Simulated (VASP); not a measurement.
VASP runs on Te2W (space group P6_3/mmc) share one base input (LDA (Ceperley-Alder, Perdew-Zunger), plane waves, VASP's LDA PAW potentials (set 64)) and change the settings named in each case.

**INCAR**
```
SYSTEM = Te2W
PREC = Accurate; ENCUT = 300; LREAL = .FALSE.
LASPH = .TRUE.
EDIFF = 1E-6; NELM = 100; ALGO = Normal
LMAXMIX = 6
ISMEAR = 0; SIGMA = 0.01
ISIF = 2
LWAVE = .FALSE.; LCHARG = .FALSE.
```

File POSCAR:
```
Te2W
1
    3.5615500000     0.0000000000     0.0000000000
   -1.7807750000     3.0843930000     0.0000000000
    0.0000000000     0.0000000000    14.8472300000
Te W
4 2
Direct
  0.3333330000   0.6666670000   0.8708200000
  0.6666670000   0.3333330000   0.1291800000
  0.6666670000   0.3333330000   0.3708200000
  0.3333330000   0.6666670000   0.6291800000
  0.3333330000   0.6666670000   0.2500000000
  0.6666670000   0.3333330000   0.7500000000
```

File KPOINTS:
```
Automatic
0
G
5 5 2
0 0 0
```

POTCAR, in this order: Te W_sv (LDA.64 set). Program: vasp_std.

```json
[
 {"change": "base run", "E(σ→0) (eV/atom)": "-7.3121", "pressure (GPa)": "-4.19"},
 {"change": "GGA = PS, POTCAR Te W_sv (PBE.64 set)", "E(σ→0) (eV/atom)": "-7.0243", "pressure (GPa)": "(withheld)"},
 {"change": "GGA_COMPAT = .FALSE., LNONCOLLINEAR = .TRUE., LSORBIT = .TRUE., MAGMOM = 0.0 0.0 0.0 0.0 0.0 0.0 0.0 0.0 0.0 0.0 0.0 0.0 0.0 0.0 0.0 0.0 0.0 0.0, program vasp_ncl", "E(σ→0) (eV/atom)": "-7.6530", "pressure (GPa)": "(withheld)"},
 {"change": "KPOINTS 1×1×1 Γ-centred mesh", "E(σ→0) (eV/atom)": "-4.2514", "pressure (GPa)": "6.18"}
]
```

**Question.** What belongs in the gaps?

**Answer.** 
- GGA = PS, POTCAR Te W_sv (PBE.64 set), pressure (GPa): -2.45
- GGA_COMPAT = .FALSE., LNONCOLLINEAR = .TRUE., LSORBIT = .TRUE., MAGMOM = 0.0 0.0 0.0 0.0 0.0 0.0 0.0 0.0 0.0 0.0 0.0 0.0 0.0 0.0 0.0 0.0 0.0 0.0, program vasp_ncl, pressure (GPa): -3.94

Energies of different potentials or functionals have different zeros.  Unless said otherwise, spin-orbit coupling is left out, though it shifts the bands of the heavy elements here. At 300 eV the pressure can carry a Pulay error.

Left out are runs that ran out of time, are held back, or changed the cell or the kind of run, fixed moments of cells without a moment, rows past the twelfth, gaps on odd meshes, pressures of charged cells and columns that move by less than the noise.

The structure comes from a computed database's Te2W entry (P6_3/mmc); how it stands against other phases isn't given here. The cell was not relaxed at this level.
